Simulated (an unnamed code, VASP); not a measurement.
# Cross-check of BP between VASP and the unnamed code

One calculation is typed for both programs; each brings its own data sets. How far apart do they land? The cell is taken from a series of runs on this material, whose earlier steps may have relaxed, scaled, displaced or heated it; both programs get it as it stands.

Calculated with the unnamed code; plane waves, with VASP 6.6.1 beside it; PBEsol.

## 1. The starting structure

The cell holds 4 atoms: 2 B and 2 P. Cell: a = 3.192 Å, b = 3.192 Å, c = 30.200 Å, α = 90.0°, β = 90.0°, γ = 120.0°. Vacuum lies along c.

Coordinates:

```xyz
4
Lattice="3.1918 0.0000 0.0000 -1.5959 2.7641 0.0000 0.0000 0.0000 30.2000" Properties=species:S:1:pos:R:3
B     0.0000    1.8428   13.3844
B     0.0000    0.0000   16.8377
P     1.5959    0.9214   13.3623
P     0.0000    1.8428   16.8078
```

## 2. VASP: G0W0 gap, PBEsol

Quasiparticle shifts depend on high empty states and on the cores, so they are the hardest test of two PAW sets.

Lines of VASP's logs that name or quote its potential files are left out.

The run reads the wave functions of an earlier VASP run, which isn't shown here.

INCAR

```
SYSTEM = BP
PREC = Accurate
ENCUT = 340
ISMEAR = 0
SIGMA = 0.01
LREAL = .FALSE.
GGA = PS
NBANDS = 400
ALGO = EVGW0
NELMGW = 1
ENCUTGW = 75
NOMEGA = 64
PRECFOCK = Fast
NBANDSGW = 16
LWAVE = .FALSE.
LCHARG = .FALSE.
```

POSCAR

```
BP
1.0
    3.1917572762      0.0000000000      0.0000000000
   -1.5958786381      2.7641428839      0.0000000000
    0.0000000000      0.0000000000     30.2000000000
B P
2 2
Direct
    0.3333333333      0.6666666667      0.4431928281
    0.0000000000      0.0000000000      0.5575397125
    0.6666666667      0.3333333333      0.4424602875
    0.3333333333      0.6666666667      0.5565501391
```

KPOINTS

```
Automatic mesh
0
Gamma
6 6 1
0 0 0
```

Potentials, in the order of the species: B_GW and P_GW (PBE family, release 64).

Started as:

```bash
mpirun -np 8 vasp_std
```

Numbers of over 12 decimals in the logs are rounded to 6 here.

The program printed:

```text
[banner, memory and clock lines left out]
running    8 mpi-ranks, on    1 nodes
 distrk:  each k-point on    8 cores,    1 groups
 distr:  one band on    1 cores,    8 groups

 POSCAR found type information on POSCAR B P
 POSCAR found :  2 types and       4 ions
|                                                                             |
|           W    W    AA    RRRRR   N    N  II  N    N   GGGG   !!!           |
|           W    W   A  A   R    R  NN   N  II  NN   N  G    G  !!!           |
|           W    W  A    A  R    R  N N  N  II  N N  N  G       !!!           |
|           W WW W  AAAAAA  RRRRR   N  N N  II  N  N N  G  GGG   !            |
|           WW  WW  A    A  R   R   N   NN  II  N   NN  G    G                |
|           W    W  A    A  R    R  N    N  II  N    N   GGGG   !!!           |
|                                                                             |
|     For optimal performance we recommend to set                             |
|       NCORE = 2 up to number-of-cores-per-socket                            |
|     NCORE specifies how many cores store one orbital (NPAR=cpu/NCORE).      |
|     This setting can greatly improve the performance of VASP for DFT.       |
|     The default, NCORE=1 might be grossly inefficient on modern             |
|     multi-core architectures or massively parallel machines. Do your        |
|     Unfortunately you need to use the default for GW and RPA                |
|     calculations (for HF NCORE is supported but not extensively tested      |
|     yet).                                                                   |
|                                                                             |

|                                                                             |
|               ----> ADVICE to this user running VASP <----                  |
|                                                                             |
|     You enforced a specific xc type in the INCAR file but a different       |
|     [... a line on the potential file left out ...]
|     I HOPE YOU KNOW WHAT YOU ARE DOING!                                     |
|                                                                             |

|                                                                             |
|           W    W    AA    RRRRR   N    N  II  N    N   GGGG   !!!           |
|           W    W   A  A   R    R  NN   N  II  NN   N  G    G  !!!           |
|           W    W  A    A  R    R  N N  N  II  N N  N  G       !!!           |
|           W WW W  AAAAAA  RRRRR   N  N N  II  N  N N  G  GGG   !            |
|           WW  WW  A    A  R   R   N   NN  II  N   NN  G    G                |
|           W    W  A    A  R    R  N    N  II  N    N   GGGG   !!!           |
|                                                                             |
|     The default for ENCUTGWSOFT is different in this version of VASP.       |
|     please manually set ENCUTGWSOFT =75 in the INCAR file.                  |
|                                                                             |

 LDA part: xc-table for (Slater+PW92), standard interpolation
 found WAVECAR, reading the header
 POSCAR, INCAR and KPOINTS ok, starting setup
 FFT: planning ... GRIDC
 FFT: planning ... GRID_SOFT
 FFT: planning ... GRID
 reading WAVECAR
 the WAVECAR file was read successfully
 initial charge from wavefunction

 The Fermi energy was updated, please check that it is located mid-gap
 values below the HOMO (VB) or above the LUMO (CB) will cause erroneous energies
 E-fermi :  -2.7412

 calculate exact exchange contribution
 the WAVEDER file was read successfully
energies w=
    0.000    0.000    0.253    0.000    0.505    0.000    0.757    0.000
    1.006    0.000    1.254    0.000    1.498    0.000    1.740    0.000
    1.979    0.000    2.215    0.000    2.447    0.000    2.677    0.000
    2.903    0.000    3.126    0.000    3.346    0.000    3.564    0.000
    3.779    0.000    3.992    0.000    4.204    0.000    4.415    0.000
    4.625    0.000    4.835    0.000    5.045    0.000    5.255    0.000
    5.467    0.000    5.681    0.000    5.896    0.000    6.115    0.000
    6.338    0.000    6.565    0.000    6.797    0.000    7.036    0.000
    7.281    0.000    7.535    0.000    7.798    0.000    8.072    0.000
    8.358    0.000    8.658    0.000    8.974    0.000    9.308    0.000
    9.663    0.000   10.041    0.000   10.448    0.000   10.886    0.000
   11.361    0.000   11.879    0.000   12.447    0.000   13.076    0.000
   13.775    0.000   14.559    0.000   15.447    0.000   16.461    0.000
   17.633    0.000   19.003    0.000   20.627    0.000   22.585    0.000
   24.991    0.000   28.018    0.000   31.939    0.000   37.214    0.000
   44.677    0.000   56.028    0.000   75.327    0.000  115.302    0.000
 responsefunction array rank=     408
 LDA part: xc-table for (Slater+PW92), standard interpolation

 allocating   8 responsefunctions rank=   408
 shmem allocating  64 responsefunctions rank=   408
 response function shared by NCSHMEM nodes    1
 Doing            8  frequencies on each core in blocks of           64
NQ=   1    0.0000    0.0000    0.0000,
|.........|.........|.........|.........|.........|.........|.........|.........
 performed        315000 updates of chi_q(r,r)
 total number of BLAS operations        362.43 Gflops
NQ=   2    0.1667    0.0000    0.0000,
|.........|.........|.........|.........|.........|.........|.........|.........
 performed        886000 updates of chi_q(r,r)
 total number of BLAS operations       1093.81 Gflops
NQ=   3    0.3333    0.0000    0.0000,
|.........|.........|.........|.........|.........|.........|.........|.........
 performed       1457000 updates of chi_q(r,r)
 total number of BLAS operations       1839.89 Gflops
NQ=   4    0.5000    0.0000    0.0000,
|.........|.........|.........|.........|.........|.........|.........|.........
 performed       1913000 updates of chi_q(r,r)
 total number of BLAS operations       2441.46 Gflops
NQ=   5    0.1667    0.1667    0.0000,
|.........|.........|.........|.........|.........|.........|.........|.........
 performed       2522000 updates of chi_q(r,r)
 total number of BLAS operations       3222.00 Gflops
NQ=   6    0.3333    0.1667    0.0000,
|.........|.........|.........|.........|.........|.........|.........|.........
 performed       3208000 updates of chi_q(r,r)
 total number of BLAS operations       4044.64 Gflops
NQ=   7    0.3333    0.3333    0.0000,
|.........|.........|.........|.........|.........|.........|.........|.........
 performed       3587000 updates of chi_q(r,r)
 total number of BLAS operations       4506.28 Gflops
 resolving degeneracies of screened two electron integrals

 calculate QP shifts <psi_nk| G(iteration)W_0 |psi_nk>: iteration 1
 entering main loop
```

Parts of OUTCAR (step 2):

```text
ion  position               nearest neighbor table
   1  0.333  0.667  0.443-   3 1.84   3 1.84   3 1.84
   2  0.000  0.000  0.558-   4 1.84   4 1.84   4 1.84
   3  0.667  0.333  0.442-   1 1.84   1 1.84   1 1.84
   4  0.333  0.667  0.557-   2 1.84   2 1.84   2 1.84

  LATTYP: Found a hexagonal cell.
 ALAT       =     3.1917572762
 C/A-ratio  =     9.4618723752

 Subroutine GETGRP returns: Found  6 space group operations
 (whereof  6 operations were pure point group operations)

The static configuration has the point symmetry C_3v.

 Found      7 irreducible k-points:

   k-points           NKPTS =      7   k-points in BZ     NKDIM =     36   number of bands    NBANDS=    400

   dimension x,y,z NGX =    20 NGY =   20 NGZ =  192
   dimension x,y,z NGXF=    40 NGYF=   40 NGZF=  384

   ENCUT  =  340.0 eV  24.99 Ry    5.00 a.u.   4.80  4.80 45.40*2*pi/ulx,y,z

   NELECT =      16.0000    total number of electrons

  energy-cutoff  :      340.00
  volume of cell :      266.44
      direct lattice vectors                 reciprocal lattice vectors
     3.191757276  0.000000000  0.000000000     0.313307032  0.180887899  0.000000000
    -1.595878638  2.764142884  0.000000000     0.000000000  0.361775799  0.000000000
     0.000000000  0.000000000 30.200000000     0.000000000  0.000000000  0.033112583

 k-points in reciprocal lattice and weights: Automatic mesh
   0.00000000  0.00000000  0.00000000       0.028
   0.16666667  0.00000000  0.00000000       0.167
   0.33333333  0.00000000  0.00000000       0.167
   0.50000000  0.00000000  0.00000000       0.083
   0.16666667  0.16666667  0.00000000       0.167
   0.33333333  0.16666667  0.00000000       0.333
   0.33333333  0.33333333  0.00000000       0.056

 E-fermi :  -2.7412

 QP shifts <psi_nk| G(iteration)W_0 |psi_nk>: iteration 1
 for sc-GW calculations column KS-energies equals QP-energies in previous step
 and V_xc(KS)=  KS-energies - (<T + V_ion + V_H > + <T+V_H+V_ion>^1  + <V_x>^1)
 k-point   1 :       0.0000    0.0000    0.0000
  band No.  KS-energies  QP-energies   sigma(KS)   V_xc(KS)     V^pw_x(r,r')   Z            occupation Imag(sigma)
    ...
      5      -4.8565      -5.2662     -14.0814     -13.5298     -16.1770       0.7427       2.0000       0.0669
      6      -4.8565      -5.2662     -14.0814     -13.5298     -16.1770       0.7427       2.0000       0.0669
      7      -4.5621      -4.9749     -14.0901     -13.5352     -16.1754       0.7439       2.0000       0.0647
      8      -4.5621      -4.9749     -14.0901     -13.5352     -16.1754       0.7439       2.0000       0.0647
      9       0.7703       0.7737      -5.1662      -5.1704      -2.2187       0.8075       0.0000      -0.0452
     10       1.4205       2.3089     -10.7714     -11.9832      -6.4521       0.7331       0.0000      -0.0739
     11       1.4205       2.3089     -10.7714     -11.9832      -6.4521       0.7331       0.0000      -0.0739
     12       1.5726       1.3068      -3.1871      -2.8703      -0.9715       0.8390       0.0000      -0.0428
    ...

 k-point   2 :       0.1667    0.0000    0.0000
  band No.  KS-energies  QP-energies   sigma(KS)   V_xc(KS)     V^pw_x(r,r')   Z            occupation Imag(sigma)
    ...
      5      -6.3698      -6.8254     -13.7505     -13.1082     -16.4281       0.7093       2.0000       0.1103
      6      -6.0579      -6.4738     -11.3582     -10.7496     -13.7934       0.6834       2.0000       0.1715
      7      -5.5583      -5.9912     -13.9007     -13.3090     -16.1832       0.7315       2.0000       0.0769
      8      -5.2515      -5.6882     -13.9283     -13.3333     -16.1927       0.7339       2.0000       0.0729
      9       0.7060       1.5052     -10.4156     -11.4926      -6.2391       0.7421       0.0000      -0.0600
     10       1.0432       1.7650      -9.8257     -10.7921      -5.7840       0.7468       0.0000      -0.0573
     11       1.3856       1.5332      -5.9038      -6.0891      -2.7492       0.7967       0.0000      -0.0520
     12       2.1176       1.8342      -3.0490      -2.7119      -0.8470       0.8406       0.0000      -0.0476
    ...

 k-point   3 :       0.3333    0.0000    0.0000
  band No.  KS-energies  QP-energies   sigma(KS)   V_xc(KS)     V^pw_x(r,r')   Z            occupation Imag(sigma)
    ...
      5      -6.5266      -6.9879     -13.7648     -13.1194     -16.4056       0.7148       2.0000       0.0900
      6      -6.2867      -6.6845     -10.8824     -10.3058     -13.1774       0.6899       2.0000       0.2251
      7      -6.2108      -6.6779     -13.8060     -13.1542     -16.4182       0.7167       2.0000       0.0822
      8      -4.8109      -5.2025     -11.4406     -10.8815     -12.9960       0.7004       2.0000       0.0800
      9      -0.2633       0.3831     -10.1932     -11.0642      -6.2117       0.7422       0.0000      -0.0640
     10      -0.0587       0.5553     -10.0851     -10.9127      -6.0432       0.7419       0.0000      -0.0831
     11       0.3405       1.1010     -10.4673     -11.4878      -6.3570       0.7453       0.0000      -0.0594
     12       0.9647       1.4981     -10.4171     -11.1619      -5.9060       0.7161       0.0000      -0.2000
    ...

 k-point   4 :       0.5000    0.0000    0.0000
  band No.  KS-energies  QP-energies   sigma(KS)   V_xc(KS)     V^pw_x(r,r')   Z            occupation Imag(sigma)
    ...
      5      -6.9018      -7.3695     -13.7278     -13.0657     -16.5195       0.7065       2.0000       0.0900
      6      -6.5836      -7.0603     -13.7743     -13.1030     -16.5326       0.7100       2.0000       0.0821
      7      -4.6859      -5.0582     -11.2280     -10.7065     -12.4580       0.7139       2.0000       0.0640
      8      -3.9593      -4.3155     -11.3337     -10.8428     -12.2126       0.7256       2.0000       0.0455
      9      -1.7839      -1.3591      -9.8638     -10.4319      -6.7046       0.7478       0.0000      -0.0357
     10      -1.3466      -0.8873     -10.0409     -10.6617      -6.7482       0.7397       0.0000      -0.0421
     11      -0.4554       0.2805     -10.3216     -11.2976      -6.3634       0.7540       0.0000      -0.0468
     12      -0.0128       0.7539     -10.4726     -11.4930      -6.4417       0.7513       0.0000      -0.0485
    ...

[... 3 further parts left out ...]
```

(Continued in part 2 of 2.)

[Lines on the potential files, build, host, timing and source positions are cut from VASP's logs without a mark.]

[Logs are printed without paths, hosts, clocks, repeated set-up lines and the standing remarks that a program may print on its own settings, such as how far it seeks lower states.]

[Hosts, paths, dates, database ids (printed as entryN), source tags and the programs' standing remarks are cut or masked in the printed files.]

[VASP runs that did not converge can be left out without a line of their own.]
